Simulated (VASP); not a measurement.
```yaml
crystal:
  lattice:
    - [1.94059, -3.24030, 0.00000]
    - [1.94059, 3.24030, 0.00000]
    - [0.00000, 0.00000, 12.05538]
  atoms:
    - { symbol: La, position: [0.00000, 0.00000, 0.50000] }
    - { symbol: La, position: [0.00000, 0.00000, 0.00000] }
    - { symbol: La, position: [0.33333, 0.66667, 0.25000] }
    - { symbol: La, position: [0.68979, 0.35646, 0.75000] }
```

The base run (VASP): PBE GGA, plane waves, VASP's PBE PAW potentials (set 64). Numerical set-up: 400 eV cut-off, 8×8×3 Γ-centred mesh, first-order Methfessel-Paxton smearing of 0.10 eV, potentials La.

The k-mesh is varied, in both its spacing (KSPACING) and its centring (KGAMMA), so the rows don't form a series in spacing alone; ΔE counts from the most expensive setting. The base run took about 3 core-minutes. Times come from single runs on busy shared machines, so they are rough: good to a factor of about 2.

Pressures at a finite cut-off, here 400 eV, hold a Pulay part, which this task's highest cut-off puts under 0.2 GPa.

| setting | cost over the base run | electronic steps | ΔE (meV/atom) | pressure (GPa) |
|---|---|---|---|---|
| KGAMMA = .TRUE., KSPACING = 0.8, KPOINTS file removed | about 1/9 | 14 | -76.2 | -2.73 |
| KGAMMA = .FALSE., KSPACING = 0.5, KPOINTS file removed | about 1/6 | 15 | -19.2 | -0.68 |
| KGAMMA = .FALSE., KSPACING = 0.3, KPOINTS file removed | about 1/3 | 15 | -2.4 | -0.49 |
| KGAMMA = .TRUE., KSPACING = 0.4, KPOINTS file removed | about 1/3 | 15 | 27.5 | -0.31 |
| KGAMMA = .FALSE., KSPACING = 0.25, KPOINTS file removed | within a factor of 2 | 15 | -0.1 | -0.44 |
| base run | reference | 16 | 0.0 | -0.49 |

Left out are runs that failed, have no time on record or changed the cell.

The crystal is elemental La in the dhcp structure. The cell was not relaxed at this level, it is distorted from the ideal structure.
